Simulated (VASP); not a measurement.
Calculation: LDA (Ceperley-Alder, Perdew-Zunger), VASP's LDA PAW potentials (set 64) (plane waves; VASP).

VASP input:

### POSCAR
```
ScC
1
    0.0000000000     2.2995994031     2.2995994031
    2.2995994031     0.0000000000     2.2995994031
    2.2995994031     2.2995994031     0.0000000000
Sc C
1 1
Direct
  0.0000000000   0.0000000000   0.0000000000
  0.5000000000   0.5000000000   0.5000000000
```

INCAR:
```
# general
SYSTEM  = ScC
PREC    = Accurate
ENCUT   = 520   # plane-wave cut-off (eV)
LREAL   = F
LASPH   = T   # aspherical one-centre terms
ICHARG  = 11   # fixed density

# electronic loop
EDIFF   = 1E-7   # SCF stop (eV)
NELM    = 100
ALGO    = Normal
LMAXMIX = 4   # l cut-off of mixed one-centre charges

# smearing
ISMEAR  = 0   # Gaussian
SIGMA   = 0.05   # width (eV)

# output
LWAVE   = F
LCHARG  = F
LORBIT  = 11   # lm-projected
```

**KPOINTS**
```
k-points along high-symmetry lines
15
Line-mode
Reciprocal
  0.000000   0.000000   0.000000 ! GAMMA
  0.500000   0.000000   0.500000 ! X

  0.500000   0.000000   0.500000 ! X
  0.625000   0.250000   0.625000 ! U

  0.375000   0.375000   0.750000 ! K
  0.000000   0.000000   0.000000 ! GAMMA

  0.000000   0.000000   0.000000 ! GAMMA
  0.500000   0.500000   0.500000 ! L

  0.500000   0.500000   0.500000 ! L
  0.500000   0.250000   0.750000 ! W

  0.500000   0.250000   0.750000 ! W
  0.500000   0.000000   0.500000 ! X
```

POTCAR, in this order: Sc_sv C (LDA.64 set). Program: vasp_std. Read from the step before: CHGCAR.

Output

### OUTCAR
```
 ion  position               nearest neighbor table
   1  0.000  0.000  0.000-   2 2.30   2 2.30   2 2.30   2 2.30   2 2.30   2 2.30
   2  0.500  0.500  0.500-   1 2.30   1 2.30   1 2.30   1 2.30   1 2.30   1 2.30
  LATTYP: Found a face centered cubic cell.
 ALAT       =     4.5991988062
 Subroutine PRICEL returns:
 Original cell was already a primitive cell.
 Subroutine GETGRP returns: Found 48 space group operations
The static configuration has the point symmetry O_h .
The dynamic configuration has the point symmetry O_h .
 Subroutine INISYM returns: Found 48 space group operations
   k-points           NKPTS =     90   k-points in BZ     NKDIM =     90   number of bands    NBANDS=     11
   number of dos      NEDOS =    301   number of ions     NIONS =      2
   total plane-waves  NPLWV =  13824
   dimension x,y,z NGX =    24 NGY =   24 NGZ =   24
   dimension x,y,z NGXF=    48 NGYF=   48 NGZF=   48
   ions per type =               1   1
   PREC   = accura    normal or accurate (medium, high low for compatibility)
   ISTART =      0    job   : 0-new  1-cont  2-samecut
   ICHARG =     11    charge: 1-file 2-atom 10-const
   ISPIN  =      1    spin polarized calculation?
   LNONCOLLINEAR =      F non collinear calculations
   LSORBIT =      F    spin-orbit coupling
   INIWAV =      1    electr: 0-lowe 1-rand  2-diag
   ENCUT  =  520.0 eV  38.22 Ry    6.18 a.u.   6.05  6.05  6.05*2*pi/ulx,y,z
   NELM   =    100;   NELMIN=  2; NELMDL= -5     # of ELM steps
   EDIFF  = 0.1E-06   stopping-criterion for ELM
   LREAL  =      F    real-space projection
   NLSPLINE    = F    spline interpolate recip. space projectors
   LMAXMIX     =    4 max onsite mixed and CHGCAR
   VOSKOWN=      0    Vosko Wilk Nusair interpolation
   EDIFFG = 0.1E-05   stopping-criterion for IOM
   NSW    =      0    number of steps for IOM
   NBLOCK =      1;   KBLOCK =      1    inner block; outer block
   IBRION =     -1    ionic relax: 0-MD 1-quasi-New 2-CG
   NFREE  =      0    steps in history (QN), initial steepest desc. (CG)
   ISIF   =      2    stress and relaxation
   ISYM   =      2    0-nonsym 1-usesym 2-fastsym
   TEIN   =    0.0    initial temperature
   TEBEG  =    0.0;   TEEND  =   0.0 temperature during run
...
```

OSZICAR:
```
       N       E                     dE             d eps       ncg     rms          rms(c)
DAV:   1     0.107214876770E+03    0.10721E+03   -0.70722E+03  1996   0.147E+03
DAV:   2    -0.871387842222E+01   -0.11593E+03   -0.11263E+03  2026   0.408E+02
DAV:   3    -0.153301679360E+02   -0.66163E+01   -0.59336E+01  3269   0.991E+01
DAV:   4    -0.155221791298E+02   -0.19201E+00   -0.18143E+00  3232   0.114E+01
DAV:   5    -0.155245980845E+02   -0.24190E-02   -0.23305E-02  2739   0.990E-01
DAV:   6    -0.155247128424E+02   -0.11476E-03   -0.11465E-03  3086   0.206E-01
DAV:   7    -0.155247148687E+02   -0.20263E-05   -0.20254E-05  2861   0.194E-02
DAV:   8    -0.155247148907E+02   -0.21970E-07   -0.22958E-07  2403   0.269E-03
   1 F= -.15524715E+02 E0= -.15522021E+02  d E =-.538728E-02
```

File OUTCAR:
```
 val. band max:        5.3816410516   @ k =   0.2500   0.0000   0.2500

 cond. band min:       5.3986907731   @ k =   0.5089   0.0179   0.5089



 k-point     1 :       0.0000    0.0000    0.0000
  band No.  band energies     occupation
      1     -42.1961      2.00000
      2     -20.9841      2.00000
      3     -20.9841      2.00000
      4     -20.9841      2.00000
      5      -5.8463      2.00000
      6       6.6950      0.00000
      7       6.6950      0.00000
      8       6.6950      0.00000
      9       7.5207      0.00000
     10       7.5207      0.00000
     11       7.5207      0.00000

 k-point     2 :       0.0357    0.0000    0.0357
  band No.  band energies     occupation
      1     -42.1948      2.00000
      2     -20.9911      2.00000
      3     -20.9864      2.00000
      4     -20.9864      2.00000
      5      -5.8118      2.00000
      6       6.3763      0.00000
      7       6.5473      0.00000
      8       6.5473      0.00000
      9       7.4786      0.00000
     10       7.7062      0.00000
     11       7.7062      0.00000

 k-point     3 :       0.0714    0.0000    0.0714
  band No.  band energies     occupation
      1     -42.1909      2.00000
      2     -21.0119      2.00000
      3     -20.9933      2.00000
      4     -20.9933      2.00000
      5      -5.7105      2.00000
      6       5.7192      0.00000
      7       6.2773      0.00000
      8       6.2773      0.00000
      9       7.3573      0.00000
     10       8.0864      0.00000
     11       8.0864      0.00000

 k-point     4 :       0.1071    0.0000    0.1071
  band No.  band energies     occupation
      1     -42.1847      2.00000
      2     -21.0448      2.00000
      3     -21.0044      2.00000
      4     -21.0044      2.00000
      5      -5.5490      2.00000
      6       4.9954      2.00000
      7       6.0134      0.00000
      8       6.0134      0.00000
      9       7.1701      0.00000
     10       8.5244      0.00000
...
```

The density is held fixed in this step, so its total energy and stress have no physical meaning.

The structure comes from a computed database's ScC entry (Fm-3m); how it stands against other phases isn't given here. It was relaxed first, which changed the volume by -5 %. The electron count is odd and the run is not spin-polarised, which forces a metal.
